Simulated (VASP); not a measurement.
Data:

```
Sn
1.0
    0.00000     3.31781     3.31781
    3.31781     0.00000     3.31781
    3.31781     3.31781     0.00000
Sn
2
Direct
  0.00000   0.00000   0.00000
  0.25000   0.25000   0.25000
```

Method: PBE GGA, VASP's PBE PAW potentials (set 64) (plane waves; VASP). Run with 350 eV cut-off, Gaussian smearing of 0.050 eV, potentials Sn_d, without spin–orbit coupling (which would split the threefold level at Γ near the Fermi level).

Question: Give the energies of bands 12 to 17 at the high-symmetry points, in eV from the Fermi level.

Answer: 
```json
[
 {"band": "12", "Γ": "-0.96", "X": "-7.17", "U": "-6.71", "L": "-5.93", "W": "-7.12"},
 {"band": "13", "Γ": "0.22", "X": "-2.12", "U": "-2.95", "L": "-0.89", "W": "-2.64"},
 {"band": "14", "Γ": "0.22", "X": "-2.12", "U": "-1.79", "L": "-0.89", "W": "-2.64"},
 {"band": "15", "Γ": "0.22", "X": "1.02", "U": "1.26", "L": "0.00", "W": "3.36"},
 {"band": "16", "Γ": "2.28", "X": "1.02", "U": "3.39", "L": "3.33", "W": "3.36"},
 {"band": "17", "Γ": "2.28", "X": "7.43", "U": "5.61", "L": "3.33", "W": "4.14"}
]
```

It has no gap at this level: it comes out as a metal or semimetal.

The compound is Sn in the diamond structure, grey tin, stable below 13 °C. It was relaxed first, which changed the volume by +7 %.
